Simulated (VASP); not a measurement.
# LaN (F-43m) in VASP: notebook, part 2 of 2

VASP 6.6.1. The steps go on from the part before.

## 4. Single point, PBEsol

File INCAR:

```
PREC = Accurate ; ENCUT = 520
EDIFF = 1E-7 ; ISMEAR = 0
SIGMA = 0.01 ; LREAL = F
LASPH = T ; NELM = 100
ALGO = Fast ; ISIF = 2
LWAVE = F ; LCHARG = F
GGA = PS ; NBANDS = 15
```

File KPOINTS:

```
regular mesh
0
Gamma
  6 6 6
```

File POSCAR:

```
LaN
1.0
    0.0000000000      2.8023844612      2.8023844612
    2.8023844612      0.0000000000      2.8023844612
    2.8023844612      2.8023844612      0.0000000000
La N
1 1
Direct
    0.0000000000      0.0000000000      0.0000000000
    0.2500000000      0.2500000000      0.2500000000
```

Potentials or basis: VASP PAW PBE potentials, release 64 (La, N).

The run is started by

```bash
> cat potpaw_PBE.64/La/POTCAR potpaw_PBE.64/N/POTCAR > POTCAR
> mpirun -np 1 vasp_std > vasp.out
```

OUTCAR:

```text
PREC = Accurate
   ENCUT = 520
   EDIFF = 1E-7
   ISMEAR = 0
   LREAL = F
   LASPH = T
   NELM = 100
   ISIF = 2
   GGA = PS

 ion  position               nearest neighbor table
   1  0.000  0.000  0.000-   2 2.43   2 2.43   2 2.43   2 2.43
   2  0.250  0.250  0.250-   1 2.43   1 2.43   1 2.43   1 2.43

  LATTYP: Found a face centered cubic cell.
 ALAT       =     5.6047689224

  Lattice vectors:

 A1 = (   0.0000000000,   2.8023844612,   2.8023844612)
 A2 = (   2.8023844612,   0.0000000000,   2.8023844612)
 A3 = (   2.8023844612,   2.8023844612,   0.0000000000)

Analysis of symmetry for initial positions (statically):
=====================================================================
 Subroutine PRICEL returns:
 Original cell was already a primitive cell.

 Routine SETGRP: Setting up the symmetry group for a
 face centered cubic supercell.

 Subroutine GETGRP returns: Found 24 space group operations
 (whereof 24 operations were pure point group operations)
 out of a pool of 48 trial point group operations.

The static configuration has the point symmetry T_d .

Analysis of symmetry for dynamics (positions and initial velocities):
=====================================================================
 Subroutine PRICEL returns:
 Original cell was already a primitive cell.

 Routine SETGRP: Setting up the symmetry group for a
 face centered cubic supercell.

 Subroutine GETGRP returns: Found 24 space group operations
 (whereof 24 operations were pure point group operations)
 out of a pool of 48 trial point group operations.

The dynamic configuration has the point symmetry T_d .

 Subroutine INISYM returns: Found 24 space group operations
 (whereof 24 operations are pure point group operations),
 and found     1 'primitive' translations

----------------------------------------------------------------------------------------

                                     Primitive cell

  volume of cell :      44.0163

  direct lattice vectors                    reciprocal lattice vectors
     0.000000000  2.802384461  2.802384461    -0.178419488  0.178419488  0.178419488
     2.802384461  0.000000000  2.802384461     0.178419488 -0.178419488  0.178419488
[... 113 lines left out ...]
 NGX is ok and might be reduce to    30
   NGX = 15   NGY = 15   NGZ = 15

 number of electron      16.0000001 magnetization

 Free energy of the ion-electron system (eV)
  ---------------------------------------------------
  ext. energy  EPLUGINS =         0.00000000
  ---------------------------------------------------
  free energy    TOTEN  =       -16.53037382 eV

  energy without entropy =      -16.53037382  energy(sigma->0) =      -16.53037382

 E-fermi :   6.0719     XC(G=0):  -9.7806

 val. band max:        5.9187822442   @ k =   0.5000   0.5000   0.0000
 cond. band min:       6.9921617782   @ k =   0.0000   0.0000   0.0000
 fundamental gap:      1.0733795341
 Fermi energy:         6.0719443477

 k-point     1 :       0.0000    0.0000    0.0000
  band No.  band energies     occupation
      1     -24.9161      2.00000
      2      -8.2642      2.00000
      3      -8.2642      2.00000
      4      -8.2642      2.00000
      5      -5.6064      2.00000
      6       3.9586      2.00000
      7       3.9586      2.00000
      8       3.9586      2.00000
      9       6.9922      0.00000
     10       9.8061      0.00000
     11       9.8061      0.00000
     12       9.8061      0.00000
     13      10.4181      0.00000
     14      10.4181      0.00000
[... 257 lines left out ...]
      2     -10.0244      2.00000
      3      -8.9064      2.00000
      4      -8.7307      2.00000
      5      -3.9198      2.00000
      6       3.9896      2.00000
      7       5.3004      2.00000
      8       5.7391      2.00000
      9       8.1719      0.00000
     10       9.2407      0.00000
     11       9.8897      0.00000
     12      10.0160      0.00000
     13      10.1994      0.00000
     14      10.3524      0.00000
     15      10.5207      0.00000

------------------------ aborting loop because EDIFF is reached ----------------------------------------

  FORCE on cell =-STRESS in cart. coord.  units (eV):
  Direction    XX          YY          ZZ          XY          YZ          ZX
  --------------------------------------------------------------------------------------
  -------------------------------------------------------------------------------------
  Total       -0.7705586     -0.7705586     -0.7705586      0.0000000      0.0000000      0.0000000
  in kB      -28.0480767    -28.0480767    -28.0480767      0.0000000      0.0000000      0.0000000
  external PRESSURE =     -28.0480767 kB  Pullay stress =       0.0000000 kB

 VOLUME and BASIS-vectors are now :
 -----------------------------------------------------------------------------
  energy-cutoff  :      520.00
  volume of cell :       44.02
      direct lattice vectors                 reciprocal lattice vectors
     0.000000000  2.802384461  2.802384461    -0.178419488  0.178419488  0.178419488
     2.802384461  0.000000000  2.802384461     0.178419488 -0.178419488  0.178419488
     2.802384461  2.802384461  0.000000000     0.178419488  0.178419488 -0.178419488

 POSITION                                       TOTAL-FORCE (eV/Angst)
 -----------------------------------------------------------------------------------
      0.00000      0.00000      0.00000         0.000000      0.000000      0.000000
      1.40119      1.40119      1.40119        -0.000000     -0.000000     -0.000000
 -----------------------------------------------------------------------------------
    total drift:                                0.000000      0.000000      0.000000

  FREE ENERGIE OF THE ION-ELECTRON SYSTEM (eV)
  ---------------------------------------------------
  free  energy   TOTEN  =       -16.5303738208 eV

  energy  without entropy=      -16.5303738208  energy(sigma->0) =      -16.53037382
```

OSZICAR:

```text
N       E                     dE             d eps       ncg     rms          rms(c)
[... 13 lines left out ...]
RMM:  87    -0.165303721448E+02   -0.63656E-07   -0.20733E-06   520   0.114E-02    0.483E-03
RMM:  88    -0.165303724158E+02   -0.27105E-06   -0.23613E-06   453   0.103E-02    0.485E-03
RMM:  89    -0.165303721774E+02    0.23839E-06   -0.84413E-07   430   0.903E-03    0.607E-03
RMM:  90    -0.165303727255E+02   -0.54813E-06   -0.26585E-06   411   0.794E-03    0.550E-03
RMM:  91    -0.165303735299E+02   -0.80441E-06   -0.27690E-06   499   0.125E-02    0.355E-03
RMM:  92    -0.165303736887E+02   -0.15875E-06   -0.12361E-06   438   0.840E-03    0.362E-03
RMM:  93    -0.165303737301E+02   -0.41437E-07   -0.11039E-06   393   0.769E-03    0.390E-03
RMM:  94    -0.165303738208E+02   -0.90702E-07   -0.89210E-07   386   0.751E-03
   1 F= -.16530374E+02 E0= -.16530374E+02  d E =-.206741-105
```

stdout:

```text
POSCAR found type information on POSCAR LaN
 POSCAR found :  2 types and       2 ions
 scaLAPACK will be used
 -----------------------------------------------------------------------------
|                                                                             |
|                                                                             |
[... 24 lines left out ...]
 num prob RMM:  80    -0.165303666633E+02   -0.36836E-06   -0.31462E-06   492   0.138E-02    0.115E-02
WARNING in EDDRMM: call to ZHEGV failed, returncode =   6  3     14
 num prob RMM:  83    -0.165303697768E+02   -0.28124E-06   -0.30306E-06   463   0.119E-02    0.946E-03
 num prob RMM:  90    -0.165303727255E+02   -0.54813E-06   -0.26585E-06   411   0.794E-03    0.550E-03
 num prob RMM:  93    -0.165303737301E+02   -0.41437E-07   -0.11039E-06   393   0.769E-03    0.390E-03
WARNING in EDDRMM: call to ZHEGV failed, returncode =   6  3      9
```

Wall time 2.1 min (1 thread of Intel Xeon Platinum 8259CL at 2.50GHz (Skylake/Cascade Lake), shared host); peak memory 0.18 GiB.

Results:

| Quantity | Value |
| --- | --- |
| Free energy | -16.5304 eV |
| Pressure | -2.8 GPa |
| Band gap on the k mesh | 1.07 eV, indirect (least direct gap 2.17 eV) |

Caveat: the PAW data sets were made with another functional, which shifts forces and pressure a little; spin-orbit coupling is left out, which moves the levels of the heavy elements.
